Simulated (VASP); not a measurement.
# Pa (Im-3m) in VASP: single point with PBE

Aim: the single point of Pa with PBE.

Program: VASP 6.6.1. These are calculated values, not measurements. Logs are shortened: lines on timing, memory, paths and dates and some standing lists are left out, and cuts for length are marked.

### 1 The cell of the first run

The structure is cubic, space group Im-3m (No. 229). Conventional cell: a = 3.694 Å, b = 3.694 Å, c = 3.694 Å, α = 90.00°, β = 90.00°, γ = 90.00°. Within 4.2 Å of Pa (site symmetry m-3m) lie 14 Pa at 3.20 to 3.69 Å.

This isn't the form of Pa at room conditions, which is tetragonal.

### 2 Single point, PBE

The input, INCAR:

```
PREC = Accurate
ENCUT = 500
EDIFF = 1E-6
ISMEAR = -1
SIGMA = 0.13605693000000002
LREAL = False
LASPH = True
NELM = 200
ALGO = Normal
ISIF = 2
LWAVE = False
LCHARG = False
GGA = PE
NBANDS = 12
GGA_COMPAT = False
LMAXMIX = 6
```

The input, KPOINTS:

```
regular mesh
0
Gamma
  13 13 13
```

The input, POSCAR:

```
Pa
1.0
   -1.8470857452      1.8470857452      1.8470857452
    1.8470857452     -1.8470857452      1.8470857452
    1.8470857452      1.8470857452     -1.8470857452
Pa
1
Direct
    0.0000000000      0.0000000000      0.0000000000
```

Potentials or basis: VASP PAW PBE potentials, release 64 (Pa).

Command:

```
> cat potpaw_PBE.64/Pa/POTCAR > POTCAR
> mpirun -np 1 vasp_std > vasp.out
```

OUTCAR:

```text
PREC = Accurate
   ENCUT = 500
   EDIFF = 1E-6
   ISMEAR = -1
   LREAL = False
   LASPH = True
   NELM = 200
   ISIF = 2
   GGA = PE

 ion  position               nearest neighbor table
   1  0.000  0.000  0.000-

  LATTYP: Found a body centered cubic cell.
 ALAT       =     3.6941714904

  Lattice vectors:

 A1 = (  -1.8470857452,   1.8470857452,   1.8470857452)
 A2 = (   1.8470857452,  -1.8470857452,   1.8470857452)
 A3 = (   1.8470857452,   1.8470857452,  -1.8470857452)

Analysis of symmetry for initial positions (statically):
=====================================================================
 Subroutine PRICEL returns:
 Original cell was already a primitive cell.

 Routine SETGRP: Setting up the symmetry group for a
 body centered cubic supercell.

 Subroutine GETGRP returns: Found 48 space group operations
 (whereof 48 operations were pure point group operations)
 out of a pool of 48 trial point group operations.

The static configuration has the point symmetry O_h .

Analysis of symmetry for dynamics (positions and initial velocities):
=====================================================================
 Subroutine PRICEL returns:
 Original cell was already a primitive cell.

 Routine SETGRP: Setting up the symmetry group for a
 body centered cubic supercell.

 Subroutine GETGRP returns: Found 48 space group operations
 (whereof 48 operations were pure point group operations)
 out of a pool of 48 trial point group operations.

The dynamic configuration has the point symmetry O_h .

 Subroutine INISYM returns: Found 48 space group operations
 (whereof 48 operations are pure point group operations),
 and found     1 'primitive' translations

----------------------------------------------------------------------------------------

                                     Primitive cell

  volume of cell :      25.2070

  direct lattice vectors                    reciprocal lattice vectors
    -1.847085745  1.847085745  1.847085745     0.000000000  0.270696691  0.270696691
     1.847085745 -1.847085745  1.847085745     0.270696691  0.000000000  0.270696691
     1.847085745  1.847085745 -1.847085745     0.270696691  0.270696691  0.000000000

  length of vectors
     3.199246357  3.199246357  3.199246357     0.382822932  0.382822932  0.382822932

  position of ions in fractional coordinates (direct lattice)
     0.000000000  0.000000000  0.000000000

  ion indices of the primitive-cell ions
   primitive index   ion index
                 1           1

----------------------------------------------------------------------------------------

 KPOINTS: regular mesh

Automatic generation of k-mesh.
 Grid dimensions read from file:
 generate k-points for:   13   13   13

 Generating k-lattice:

  Cartesian coordinates                     Fractional coordinates (reciprocal lattice)
     0.000000000  0.020822822  0.020822822     0.076923077  0.000000000  0.000000000
     0.020822822  0.000000000  0.020822822     0.000000000  0.076923077  0.000000000
     0.020822822  0.020822822  0.000000000     0.000000000  0.000000000  0.076923077

  Length of vectors
     0.029447918  0.029447918  0.029447918

  Shift w.r.t. Gamma in fractional coordinates (k-lattice)
     0.000000000  0.000000000  0.000000000

 Subroutine IBZKPT returns following result:
 ===========================================

 Found     84 irreducible k-points:

 Following reciprocal coordinates:
            Coordinates               Weight
  0.000000  0.000000  0.000000      1.000000
  0.076923  0.000000  0.000000     12.000000
  0.153846  0.000000  0.000000     12.000000
  0.230769  0.000000  0.000000     12.000000
  0.307692  0.000000  0.000000     12.000000
  0.384615  0.000000  0.000000     12.000000
[... 16 lines left out ...]
  0.153846  0.076923  0.076923     24.000000
  0.230769  0.076923  0.076923     24.000000
 [... further k-points ...]
   k-points           NKPTS =     84   k-points in BZ     NKDIM =     84   number of bands    NBANDS=     12
   number of dos      NEDOS =    301   number of ions     NIONS =      1
   total plane-waves  NPLWV =  13824
   dimension x,y,z NGX =    24 NGY =   24 NGZ =   24
   dimension x,y,z NGXF=    48 NGYF=   48 NGZF=   48
   ions per type =               1
   NGX,Y,Z   is equivalent  to a cutoff of  12.47, 12.47, 12.47 a.u.
   NGXF,Y,Z  is equivalent  to a cutoff of  24.94, 24.94, 24.94 a.u.
 SYSTEM =  unknown system
   PREC   = accura    normal or accurate (medium, high low for compatibility)
   ISTART =      0    job   : 0-new  1-cont  2-samecut
   ICHARG =      2    charge: 1-file 2-atom 10-const
   ISPIN  =      1    spin polarized calculation?
   LNONCOLLINEAR =      F non collinear calculations
   LSORBIT =      F    spin-orbit coupling
   LASPH  =      T    aspherical Exc in radial PAW
   ENCUT  =  500.0 eV  36.75 Ry    6.06 a.u.   5.83  5.83  5.83*2*pi/ulx,y,z
   NELM   =    200;   NELMIN=  2; NELMDL= -5     # of ELM steps
   EDIFF  = 0.1E-05   stopping-criterion for ELM
   LREAL  =      F    real-space projection
   EDIFFG = 0.1E-04   stopping-criterion for IOM
   NSW    =      0    number of steps for IOM
   IBRION =     -1    ionic relax: 0-MD 1-quasi-New 2-CG
   NFREE  =      0    steps in history (QN), initial steepest desc. (CG)
   ISIF   =      2    stress and relaxation
   ISYM   =      2    0-nonsym 1-usesym 2-fastsym
   POTIM  = 0.5000    time-step for ionic-motion
   TEBEG  =    0.0;   TEEND  =   0.0 temperature during run
   PSTRESS=    0.0 pullay stress
   NELECT =      13.0000    total number of electrons
   NUPDOWN=      -1.0000    fix difference up-down
   EMIN   =  10.00;   EMAX   =-10.00  energy-range for DOS
   EFERMI =   0.00;   METHOD = LEGACY
   ISMEAR =    -1;   SIGMA  =   0.14  broadening in eV -4-tet -1-fermi 0-gaus
   EFERMI_NEDOS =   21; number of points for ismear=-14 and -15
   IALGO  =     38    algorithm
   IMIX   =      4    mixing-type and parameters
     AMIX     =   0.40;   BMIX     =  1.00
     AMIX_MAG =   1.60;   BMIX_MAG =  1.00
  volume/ion in A,a.u.               =      25.21       170.11
  Fermi-wavevector in a.u.,A,eV,Ry     =   1.312851  2.480929 23.450712  1.723579
  Thomas-Fermi vector in A             =   2.443215
   LORBIT       =      0    0 simple, 1 ext, 2 COOP (PROOUT), +10 PAW based schemes
   GGA     = PE    functional components
   LHFCALC =     F    Hartree Fock is set to
   AEXX    =    0.0000 exact exchange contribution
   IVDW    =     0    specifies the selected vdW correction
   LEPSILON=     F    determine dielectric tensor
   LRPA    =     F    only Hartree local field effects (RPA)
 non-spin polarized calculation
  energy-cutoff  :      500.00
  volume of cell :       25.21
 maximum number of plane-waves:       658
   NGX = 11   NGY = 11   NGZ = 11

 number of electron      13.0000000 magnetization

 Free energy of the ion-electron system (eV)
  ---------------------------------------------------
  ext. energy  EPLUGINS =         0.00000000
  ---------------------------------------------------
  free energy    TOTEN  =        -9.32520027 eV

  energy without entropy =       -9.15095018  energy(sigma->0) =       -9.23807523

 E-fermi :  12.6022     XC(G=0): -12.1165

 val. band max:       12.5998757128   @ k =   0.0769   0.0769   0.0000
 cond. band min:      12.6055264522   @ k =  -0.3846   0.3846   0.2308
 fundamental gap:      0.0056507394
 Fermi energy:        12.6021732266

 k-point     1 :       0.0000    0.0000    0.0000
  band No.  band energies     occupation
      1     -29.3491      2.00000
      2      -3.8636      2.00000
      3      -3.8636      2.00000
      4      -3.8636      2.00000
      5       7.9568      2.00000
      6      12.5297      1.26012
      7      12.5297      1.26012
      8      12.5297      1.26012
      9      14.2592      0.00001
     10      14.2592      0.00001
     11      14.2592      0.00001
     12      14.8863      0.00000

 k-point     2 :       0.0769    0.0000    0.0000
  band No.  band energies     occupation
      1     -29.3235      2.00000
      2      -4.1480      2.00000
      3      -3.9396      2.00000
      4      -3.8689      2.00000
      5       8.3446      2.00000
      6      12.3536      1.72276
      7      12.4565      1.48953
      8      12.5341      1.24505
      9      14.0683      0.00004
     10      14.2088      0.00001
     11      14.2785      0.00001
     12      14.8185      0.00000

 k-point     3 :       0.1538    0.0000    0.0000
  band No.  band energies     occupation
      1     -29.2520      2.00000
      2      -4.8625      2.00000
      3      -4.1439      2.00000
      4      -3.8839      2.00000
      5       9.2440      2.00000
      6      12.0793      1.95804
      7      12.2673      1.84281
      8      12.5506      1.18730
      9      13.8620      0.00019
     10      14.0943      0.00003
     11      14.3231      0.00001
     12      14.6871      0.00000
[... 286 lines left out ...]
 k-point    23 :       0.1538    0.0769    0.0769
  band No.  band energies     occupation
      1     -29.1156      2.00000
      2      -5.9850      2.00000
      3      -4.3794      2.00000
      4      -4.1069      2.00000
      5      10.4582      2.00000
      6      11.8259      1.99337
      7      11.9675      1.98134
      8      12.9247      0.17093
      9      13.9512      0.00010
     10      14.0386      0.00005
     11      14.0840      0.00004
     12      14.9523      0.00000

 k-point    24 :       0.2308    0.0769    0.0769
  band No.  band energies     occupation
      1     -29.0138      2.00000
      2      -6.6176      2.00000
      3      -4.7544      2.00000
      4      -4.1564      2.00000
      5      10.4142      2.00000
      6      11.7555      1.99604
      7      12.7081      0.62923
      8      12.9809      0.11647
      9      13.8360      0.00023
     10      14.1450      0.00002
     11      14.2483      0.00001
     12      14.8309      0.00000

 [... further k-points ...]

------------------------ aborting loop because EDIFF is reached ----------------------------------------

  FORCE on cell =-STRESS in cart. coord.  units (eV):
  Direction    XX          YY          ZZ          XY          YZ          ZX
  --------------------------------------------------------------------------------------
  -------------------------------------------------------------------------------------
  Total       -0.0784232     -0.0784232     -0.0784232     -0.0000000     -0.0000000      0.0000000
  in kB       -4.9846449     -4.9846449     -4.9846449     -0.0000000     -0.0000000      0.0000000
  external PRESSURE =      -4.9846449 kB  Pullay stress =       0.0000000 kB

 VOLUME and BASIS-vectors are now :
 -----------------------------------------------------------------------------
  energy-cutoff  :      500.00
  volume of cell :       25.21
      direct lattice vectors                 reciprocal lattice vectors
    -1.847085745  1.847085745  1.847085745     0.000000000  0.270696691  0.270696691
     1.847085745 -1.847085745  1.847085745     0.270696691  0.000000000  0.270696691
     1.847085745  1.847085745 -1.847085745     0.270696691  0.270696691  0.000000000

 POSITION                                       TOTAL-FORCE (eV/Angst)
 -----------------------------------------------------------------------------------
      0.00000      0.00000      0.00000         0.000000      0.000000      0.000000
 -----------------------------------------------------------------------------------
    total drift:                                0.000000      0.000000      0.000000

  FREE ENERGIE OF THE ION-ELECTRON SYSTEM (eV)
  ---------------------------------------------------
  free  energy   TOTEN  =        -9.3252002675 eV

  energy  without entropy=       -9.1509501842  energy(sigma->0) =       -9.23807523
```

Run time: 19 s. Hardware: 1 thread of AMD EPYC 7R13 (Zen 3), shared host; peak memory 0.14 GiB.

Results:

```yaml
Free_energy: -9.3252 eV
Pressure: -0.5 GPa
Band_gap_on_the_k_mesh: zero (an odd number of electrons rules out a gap without spin polarisation)
```

Caveat: spin-orbit coupling is left out, which moves the levels of the heavy elements.
